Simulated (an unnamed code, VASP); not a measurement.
# SnS2 (1T-SnS2 monolayer): VASP beside the unnamed code, part 2 of 2

Aim: how closely do two programs agree when they are given the same cell, functional and k mesh? Of the first pair: The structure shown is the start of the unnamed-code relaxation below; VASP solves that cell, so the two are compared at the walk's first step.

VASP 6.6.1 and the unnamed code.

So far: Starting point; the unnamed code: relaxation, PBE; VASP: single point, PBE, start cell, pair 1.

## Step 3: VASP: single point, PBE, start cell, pair 1 (continued)

Level of this step: PBE; plane waves and PAW (S, Sn_d) (VASP).

Numbers of over 12 decimals in the logs are rounded to 6 here.

From OUTCAR (step 3):

```text
ion  position               nearest neighbor table
   1  0.667  0.333  0.292-   3 2.32   3 2.32   3 2.32
   2  0.333  0.667  0.358-   3 2.32   3 2.32   3 2.32
   3  0.000  0.000  0.325-   2 2.32   1 2.32   2 2.32   1 2.32   2 2.32   1 2.32

  LATTYP: Found a hexagonal cell.
 ALAT       =     3.7000000000
 C/A-ratio  =     7.4136037838

 Subroutine GETGRP returns: Found 12 space group operations
 (whereof  6 operations were pure point group operations)

The static configuration has the point symmetry C_3v.
 The point group associated with its full space group is D_3d.

 Found     12 irreducible k-points:

   k-points           NKPTS =     12   k-points in BZ     NKDIM =     12   number of bands    NBANDS=     19

   dimension x,y,z NGX =    24 NGY =   24 NGZ =  180
   dimension x,y,z NGXF=    48 NGYF=   48 NGZF=  360

   ENCUT  =  400.0 eV  29.40 Ry    5.42 a.u.   6.03  6.03 44.73*2*pi/ulx,y,z

   NELECT =      26.0000    total number of electrons

 k-points in reciprocal lattice and weights: Automatic mesh
   0.00000000  0.00000000  0.00000000       0.012
   0.11111111  0.00000000  0.00000000       0.074
   0.22222222  0.00000000  0.00000000       0.074
   0.33333333  0.00000000  0.00000000       0.074
   0.44444444  0.00000000  0.00000000       0.074
   0.11111111  0.11111111  0.00000000       0.074
   0.22222222  0.11111111  0.00000000       0.148
   0.33333333  0.11111111  0.00000000       0.148
   0.44444444  0.11111111  0.00000000       0.074
   0.22222222  0.22222222  0.00000000       0.074
   0.33333333  0.22222222  0.00000000       0.148
   0.33333333  0.33333333  0.00000000       0.025

 dipolmoment           0.000000      0.000000     -0.000000 electrons x Angstroem

 average (electrostatic) potential at core
       1 -94.5061       2 -94.5061       3-110.4846

 E-fermi :  -2.7669

 k-point     1 :       0.0000    0.0000    0.0000
  band No.  band energies     occupation
    ...
      9      -6.2880      2.00000
     10      -6.2880      2.00000
     11      -5.9524      2.00000
     12      -5.9524      2.00000
     13      -4.9988      2.00000
     14      -1.9467      0.00000
     15      -0.0831      0.00000
     16       0.9699      0.00000
     17       0.9699      0.00000
     18       1.8346      0.00000
    ...

 k-point     2 :       0.1111    0.0000    0.0000
  band No.  band energies     occupation
    ...
      9      -7.1879      2.00000
     10      -7.0822      2.00000
     11      -5.9399      2.00000
     12      -5.1494      2.00000
     13      -4.2808      2.00000
     14      -1.2355      0.00000
     15       0.0605      0.00000
     16       0.8085      0.00000
     17       1.2568      0.00000
     18       1.8426      0.00000
    ...

 k-point     3 :       0.2222    0.0000    0.0000
  band No.  band energies     occupation
    ...
      9      -8.1253      2.00000
     10      -7.6414      2.00000
     11      -5.9806      2.00000
     12      -4.5052      2.00000
     13      -3.9286      2.00000
     14      -0.8534      0.00000
     15       0.2325      0.00000
     16       1.9851      0.00000
     17       2.1440      0.00000
     18       2.1592      0.00000
    ...

  Total       18.9923593     18.9923594     11.1926924     -0.0000000      0.0000000      0.0000000
  in kB       93.5673489     93.5673493     55.1416778     -0.0000000      0.0000000      0.0000000
  external PRESSURE =      80.7587920 kB  Pullay stress =       0.0000000 kB

  energy-cutoff  :      400.00
  volume of cell :      325.21
      direct lattice vectors                 reciprocal lattice vectors
     3.700000000  0.000000000  0.000000000     0.270270270  0.156040613  0.000000000
    -1.850000000  3.204294000  0.000000000     0.000000000  0.312081226  0.000000000
     0.000000000  0.000000000 27.430334000     0.000000000  0.000000000  0.036455991

 POSITION                                       TOTAL-FORCE (eV/Angst)
 -----------------------------------------------------------------------------------
      1.85000      1.06810      8.00000         0.000000      0.000000     -6.181273
     -0.00000      2.13620      9.81517        -0.000000      0.000000      6.181273
      0.00000      0.00000      8.90758         0.000000      0.000000      0.000000
 -----------------------------------------------------------------------------------
    total drift:                                0.000000      0.000000      0.000028

  FREE ENERGIE OF THE ION-ELECTRON SYSTEM (eV)
  ---------------------------------------------------
  free  energy   TOTEN  =        -9.6000112449 eV

  energy  without entropy=       -9.6000112414  energy(sigma->0) =       -9.60001124

 vacuum level on the upper side and lower side of the slab         2.288         2.288

 total charge
# of ion       s       p       d       tot
------------------------------------------
    1        1.360   2.537   0.000   3.897
    2        1.360   2.537   0.000   3.897
    3        1.025   1.409  10.378  12.812
--------------------------------------------------
tot          3.745   6.483  10.378  20.607

[... 3 further parts left out ...]
```

## Step 4: Comparison

Known differences besides the potentials themselves: the unnamed code cuts the interaction across the vacuum, VASP repeats the sheet with a dipole correction (LDIPOL); the cutoff is 420 eV in the unnamed code and 400 eV in VASP. Total energies have different zeros and are not compared.

Forces (eV/Å; atoms numbered as in POSCAR):

```csv
atom,"unnamed code x, y, z","VASP x, y, z"
S1,"0.000, 0.000, -6.204","0.000, 0.000, -6.181"
S2,"0.000, 0.000, 6.204","0.000, 0.000, 6.181"
Sn3,"0.000, 0.000, 0.000","0.000, 0.000, 0.000"
```

The forces differ by 10 meV/Å r.m.s., which is 0.4 % of the r.m.s. force of 2.914 eV/Å (both taken over all components). Where the cell holds vacuum, a pressure given here is an average over it and none of the material.

## Step 5: unnamed code: relaxation, PBE

This run makes the geometry at which the two programs are then compared.

The structure compared here is the end of the unnamed-code relaxation.

This is the run of step 2 again, met here at its other cell.

## Step 6: VASP: single point, PBE, relaxed cell, pair 2

The same cell, functional, mesh and smearing now go to VASP, with its own data sets.

Input file INCAR:

```
SYSTEM = SnS2
PREC = Accurate
ENCUT = 400
EDIFF = 1E-06
NELM = 120
ISMEAR = -1
SIGMA = 0.05
LREAL = .FALSE.
ALGO = Normal
GGA = PE
NBANDS = 19
LORBIT = 11
LWAVE = .FALSE.
LCHARG = .FALSE.
ISIF = 2
LDIPOL = .TRUE.
IDIPOL = 3
DIPOL = 0.5 0.5 0.325
LVHAR = .TRUE.
LASPH = .TRUE.
GGA_COMPAT = .FALSE.
EFERMI = MIDGAP
NELMDL = -8
```

Input file POSCAR:

```
SnS2
1.0
    3.7028960405      0.0000000000      0.0000000000
   -1.8514480203      3.2068020387      0.0000000000
    0.0000000000      0.0000000000     27.4303336812
S Sn
2 1
Direct
    0.6666666667      0.3333333333      0.2708461349
    0.3333333333      0.6666666667      0.3786234285
    0.0000000000      0.0000000000      0.3247347817
```

Input file KPOINTS:

```
Automatic mesh
0
Gamma
9 9 1
0 0 0
```

The projector-augmented-wave data sets are S and Sn_d (PBE family, release 64).

Launch:

```console
mpirun -np 1 vasp_std
```

The log of the run:

```text
[... set-up lines as in an earlier step ...]
 entering main loop
       N       E                     dE             d eps       ncg     rms          rms(c)
DAV:   1     0.167041003560E+03    0.16704E+03   -0.96182E+03   552   0.856E+02
DAV:   2     0.649168688422E+01   -0.16055E+03   -0.15646E+03   608   0.218E+02
DAV:   3    -0.131905296795E+02   -0.19682E+02   -0.19622E+02   594   0.879E+01
DAV:   4    -0.137251694386E+02   -0.53464E+00   -0.53400E+00   663   0.175E+01
[...]
DAV:  22    -0.132132359305E+02   -0.34166E-05   -0.34704E-08   483   0.727E-04    0.833E-04
DAV:  23    -0.132132378224E+02   -0.18919E-05   -0.20243E-08   462   0.552E-04    0.669E-04
DAV:  24    -0.132132387536E+02   -0.93117E-06   -0.15059E-08   456   0.606E-04
   1 F= -.13213239E+02 E0= -.13213239E+02  d E =-.273272E-07
```

From OUTCAR (step 6):

```text
  Total       -0.0835308     -0.0835308     -0.0475258      0.0000000      0.0000000      0.0000000
  in kB       -0.4108774     -0.4108774     -0.2337735      0.0000000      0.0000000      0.0000000
  external PRESSURE =      -0.3518428 kB  Pullay stress =       0.0000000 kB

 POSITION                                       TOTAL-FORCE (eV/Angst)
 -----------------------------------------------------------------------------------
      1.85145      1.06893      7.42940        -0.000000     -0.000000      0.007443
     -0.00000      2.13787     10.38577         0.000000      0.000000     -0.007443
      0.00000      0.00000      8.90758        -0.000000      0.000000      0.000000
 -----------------------------------------------------------------------------------
    total drift:                               -0.000000     -0.000000      0.000060

  FREE ENERGIE OF THE ION-ELECTRON SYSTEM (eV)
  ---------------------------------------------------
  free  energy   TOTEN  =       -13.2132387536 eV

  energy  without entropy=      -13.2132387263  energy(sigma->0) =      -13.21323874

[... 1 part as in an earlier step ...]

[... 2 further parts left out ...]
[key lines of the parts left out:]
E-fermi :  -3.6307
```

## Step 7: Differences

Both answers:

```csv
quantity,unnamed code,VASP,difference
gap on the k mesh (eV),1.638,1.636,+0.001
```

The largest component of a force difference here is 4 meV/Å. A gap on the mesh is an upper bound, since the band edges may lie between its points. Where the cell holds vacuum, a pressure given here is an average over it and none of the material.

## Step 8: What came out

- r.m.s. force difference (single point, PBE, start cell, pair 1): 0.36 % of the r.m.s. force
- difference in gap on the k mesh (single point, PBE, relaxed cell, pair 2): 0.0015 eV

In words: The r.m.s. force difference is 0.36 % of the r.m.s. force (single point, PBE, start cell, pair 1), within the 3 % picked in this series as the mark of a large difference. How closely two codes agree says nothing of how well the functional describes the real material.

[Lines on the potential files, build, host, timing and source positions are cut from VASP's logs without a mark.]

[Logs are printed without paths, hosts, clocks, repeated set-up lines and the standing remarks that a program may print on its own settings, such as how far it seeks lower states.]

[Hosts, paths, dates, database ids (printed as entryN), source tags and the programs' standing remarks are cut or masked in the printed files.]

[VASP runs that did not converge can be left out without a line of their own.]
